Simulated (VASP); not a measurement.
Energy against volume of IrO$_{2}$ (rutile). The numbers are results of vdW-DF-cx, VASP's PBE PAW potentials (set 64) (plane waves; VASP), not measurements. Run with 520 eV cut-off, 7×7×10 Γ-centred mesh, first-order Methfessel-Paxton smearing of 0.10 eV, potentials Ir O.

Shape and ions are relaxed at each volume.

```csv
V (Å³/atom),E (eV/atom)
10.389,-5.30884
10.710,-5.31848
11.031,-5.31093
11.352,-5.28893
```

### Question
Fit these four points and predict the energy of the run at 10.067 Å³/atom.

### Answer
A cubic in V^(−2/3), the third-order Birch-Murnaghan form, passes through the four points with V0 = 10.72 Å³/atom and B0 = 284 GPa, and gives -5.2786 eV/atom there. The run gave -5.2788 eV/atom, -0.2 meV/atom from the fit; all five points give B0 = 283 GPa.

The compound is IrO2 in the rutile structure. It was relaxed first.
